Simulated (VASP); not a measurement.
Input:

```
CELL_PARAMETERS angstrom
      3.18422     0.00000     0.00000
     -1.59211     2.75761     0.00000
      0.00000     0.00000    12.97828
ATOMIC_POSITIONS crystal
  W  0.33145 0.66297 0.24884
  W  0.66929 0.33883 0.75059
  S  0.33611 0.66783 0.63187
  S  0.67055 0.33755 0.36929
  S  0.66439 0.32919 0.12896
  S  0.32821 0.66362 0.87044
```

Calculation: PBE GGA, VASP's PBE PAW potentials (set 64) (plane waves; VASP). Run with 300 eV cut-off, 6×6×2 Γ-centred mesh, Gaussian smearing of 0.010 eV, potentials W_sv S.

At this cut-off the stress carries a Pulay error, which pulls relaxed volumes low.

Question: Give the force on each atom (eV/Å).

Answer: 
```csv
atom,Fx,Fy,Fz
W1,0.056,0.215,0.116
W2,-0.039,-0.385,0.235
S3,-0.078,0.137,-0.591
S4,-0.060,-0.219,0.180
S5,0.004,0.006,-0.286
S6,0.117,0.247,0.347
```

Question: Give the stress tensor in GPa (positive for a compressed cell).

Answer: 
```
 1.38   0.04   0.28
 0.04   0.80  -0.25
 0.28  -0.25   3.44
```
The pressure is its mean diagonal, 1.87 GPa.

The structure comes from a computed database's WS2 entry; how it stands against other phases isn't given here. The cell was not relaxed at this level, atoms are displaced from their ideal sites.
